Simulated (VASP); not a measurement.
Given:

```
CELL_PARAMETERS angstrom
     -3.07035     3.07035     5.94420
      3.07035    -3.07035     5.94420
      3.07035     3.07035    -5.94420
ATOMIC_POSITIONS crystal
  Ag 0.75000 0.25000 0.50000
  Ag 0.00000 0.00000 0.00000
  In 0.25000 0.75000 0.50000
  In 0.50000 0.50000 0.00000
  Se 0.13120 0.12500 0.50620
  Se 0.61880 0.62500 0.49380
  Se 0.37500 0.86880 0.99380
  Se 0.87500 0.38120 0.00620
```

All values below come from r2SCAN meta-GGA, VASP's PBE PAW potentials (set 64) (plane waves; VASP). Run with 400 eV cut-off, 6×6×6 Γ-centred mesh, tetrahedra with Blöchl corrections, potentials Ag In_d Se.

Unless said otherwise, spin-orbit coupling is left out, though it shifts the bands of the heavy elements here.

Task: Tabulate the total density of states (states/eV per cell) against energy (eV; zero at the valence-band maximum or, without a gap, the Fermi level).

Result: 
```
E (eV) | DOS (states/eV)
    -9.91 |  0.00
    -9.37 |  0.00
    -8.83 |  0.00
    -8.18 |  0.00
    -7.63 |  0.00
    -7.09 |  0.00
    -6.44 |  0.00
    -5.90 | ######## 4.25
    -5.35 | ### 1.74
    -4.81 |  0.00
    -4.27 | ###################### 11.9
    -3.62 | ############################## 15.9
    -3.07 | ########### 5.83
    -2.53 | ################### 10.2
    -1.88 | ########### 5.71
    -1.34 | ####### 3.62
    -0.79 | ######### 4.72
    -0.25 | #### 2.10
     0.29 |  0.00
     0.94 |  0.06
     1.49 | # 0.37
     2.03 | ######### 4.76
     2.68 | ##### 2.64
     3.22 | ### 1.49
     3.77 | ####### 3.81
```
Within 2 eV below the valence-band maximum the largest weight inside VASP's projection spheres is Ag d, then Se p.

The structure was generated: InAgSe2 was put into the chalcopyrite type (I-42d), which need not be its known phase. It was relaxed first.
